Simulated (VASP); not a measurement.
Input for VASP

### KPOINTS
```
Automatic mesh
0
Gamma
3 3 3
0 0 0
```

### INCAR
```
SYSTEM = CoSi2
PREC = Accurate
ENCUT = 400
EDIFF = 1E-6
NELM = 100
ALGO = Normal
LREAL = .FALSE.
LASPH = .TRUE.
ISMEAR = 1
SIGMA = 0.1
GGA = PE
LMAXMIX = 4
LWAVE = .FALSE.
LCHARG = .FALSE.
ISIF = 2
```

POSCAR:
```
CoSi2
1
    0.0000000000     5.1656839200     5.1656839200
    5.1656839200     0.0000000000     5.1656839200
    5.1656839200     5.1656839200     0.0000000000
Co Si
1 2
Direct
  0.0000000000   0.0000000000   0.0000000000
  0.2500000000   0.2500000000   0.2500000000
  0.7500000000   0.7500000000   0.7500000000
```

POTCAR, in this order: Co Si (PBE.64 set). Program: vasp_std.

Q: What happens when VASP runs on this input?

A: There is a fault: the lattice was typed in bohr, and VASP reads ångström. The run ends without an error. Against the sound run, the energy per atom (σ→0) rises by 5.271 eV/atom; the pressure goes from -9.59 to -2.95 GPa (up only because the sound run's unrelaxed cell is itself stretched; from a relaxed cell at zero pressure it would fall); the volume grows by 570 %.

### standard output
```
 POSCAR found type information on POSCAR CoSi
 POSCAR found :  2 types and       3 ions
 Reading from existing POTCAR
 Reading from existing POTCAR
 LDA part: xc-table for (Slater+PW92), standard interpolation
 POSCAR, INCAR and KPOINTS ok, starting setup
 WAVECAR not read
 entering main loop
       N       E                     dE             d eps       ncg     rms          rms(c)
DAV:   1     0.518454003102E+02    0.51845E+02   -0.40115E+03    96   0.767E+02
DAV:   2     0.938648203949E+00   -0.50907E+02   -0.48533E+02   100   0.167E+02
DAV:   3    -0.312514882176E+01   -0.40638E+01   -0.38295E+01   112   0.417E+01
DAV:   4    -0.355762065567E+01   -0.43247E+00   -0.37515E+00   184   0.106E+01
DAV:   5    -0.358054316829E+01   -0.22923E-01   -0.22387E-01   140   0.256E+00    0.767E+00
DAV:   6    -0.182059856328E+02   -0.14625E+02   -0.69531E+01   120   0.923E+01    0.263E+01
DAV:   7    -0.583455216516E+01    0.12371E+02   -0.13909E+01   156   0.497E+01    0.157E+01
DAV:   8    -0.362238273525E+01    0.22122E+01   -0.15839E+00   144   0.108E+01    0.977E+00
DAV:   9    -0.570044109382E+01   -0.20781E+01   -0.54704E+00   176   0.139E+01    0.368E+01
DAV:  10    -0.356289948601E+01    0.21375E+01   -0.84535E+00   168   0.121E+01    0.900E+00
DAV:  11    -0.352537509405E+01    0.37524E-01   -0.23358E-01   136   0.323E+00    0.782E+00
DAV:  12    -0.361600323637E+01   -0.90628E-01   -0.16798E-02   160   0.122E+00    0.911E+00
DAV:  13    -0.342178574165E+01    0.19422E+00   -0.11606E-01   168   0.284E+00    0.154E+00
DAV:  14    -0.342248814511E+01   -0.70240E-03   -0.10384E-02   120   0.666E-01    0.144E+00
DAV:  15    -0.343115173958E+01   -0.86636E-02   -0.37317E-03   156   0.756E-01    0.282E+00
DAV:  16    -0.341988659210E+01    0.11265E-01   -0.86702E-03   168   0.109E+00    0.360E-01
DAV:  17    -0.341990000562E+01   -0.13414E-04   -0.94125E-04   132   0.350E-01    0.258E-01
DAV:  18    -0.341991837688E+01   -0.18371E-04   -0.15036E-04   136   0.181E-01    0.696E-02
DAV:  19    -0.341993272599E+01   -0.14349E-04   -0.38505E-05   148   0.324E-02    0.635E-02
DAV:  20    -0.341993061855E+01    0.21074E-05   -0.18100E-05   160   0.213E-02    0.734E-03
DAV:  21    -0.341993863623E+01   -0.80177E-05   -0.72915E-06   140   0.272E-02    0.678E-02
DAV:  22    -0.341993086498E+01    0.77712E-05   -0.17189E-06    80   0.203E-02    0.161E-02
DAV:  23    -0.341993121391E+01   -0.34893E-06   -0.34747E-06    92   0.718E-03
   1 F= -.34199312E+01 E0= -.34155820E+01  d E =-.130475E-01
```

File OUTCAR:
```
------------------------ aborting loop because EDIFF is reached ----------------------------------------
  FORCE on cell =-STRESS in cart. coord.  units (eV):
  Direction    XX          YY          ZZ          XY          YZ          ZX
  --------------------------------------------------------------------------------------
  Total       -5.0690796     -5.0690796     -5.0690796      0.0000000     -0.0000000      0.0000000
  in kB      -29.4595569    -29.4595569    -29.4595569      0.0000000     -0.0000000      0.0000000
  external PRESSURE =     -29.4595569 kB  Pullay stress =       0.0000000 kB
  volume of cell :      275.69
      direct lattice vectors                 reciprocal lattice vectors
     0.000000000  5.165683920  5.165683920    -0.096792604  0.096792604  0.096792604
     5.165683920  0.000000000  5.165683920     0.096792604 -0.096792604  0.096792604
     5.165683920  5.165683920  0.000000000     0.096792604  0.096792604 -0.096792604
 POSITION                                       TOTAL-FORCE (eV/Angst)
 -----------------------------------------------------------------------------------
      0.00000      0.00000      0.00000        -0.000000     -0.000000     -0.000000
      2.58284      2.58284      2.58284         0.000000      0.000000      0.000000
      7.74853      7.74853      7.74853        -0.000000     -0.000000     -0.000000
 -----------------------------------------------------------------------------------
    total drift:                               -0.000000     -0.000000     -0.000000
  FREE ENERGIE OF THE ION-ELECTRON SYSTEM (eV)
  ---------------------------------------------------
  free  energy   TOTEN  =        -3.4199312139 eV

  energy  without entropy=       -3.4068836930  energy(sigma->0) =       -3.41558204
```
(Selected blocks of OUTCAR.)

To mend it, correct POSCAR, correct KPOINTS.
File POSCAR:
```
CoSi2
1
    0.0000000000     2.7336000000     2.7336000000
    2.7336000000     0.0000000000     2.7336000000
    2.7336000000     2.7336000000     0.0000000000
Co Si
1 2
Direct
  0.0000000000   0.0000000000   0.0000000000
  0.2500000000   0.2500000000   0.2500000000
  0.7500000000   0.7500000000   0.7500000000
```
**KPOINTS**
```
Automatic mesh
0
Gamma
7 7 7
0 0 0
```
The mended run (PBE GGA, plane waves, VASP's PBE PAW potentials (set 64)) converges, and its OSZICAR ends with
```
   1 F= -.19228452E+02 E0= -.19228349E+02  d E =-.309458E-03
```

The compound is CoSi2 in the fluorite structure. The cell was not relaxed at this level. The run is not spin-polarised, so no magnetic state was tried. The electron count is odd and the run is not spin-polarised, which forces a metal.
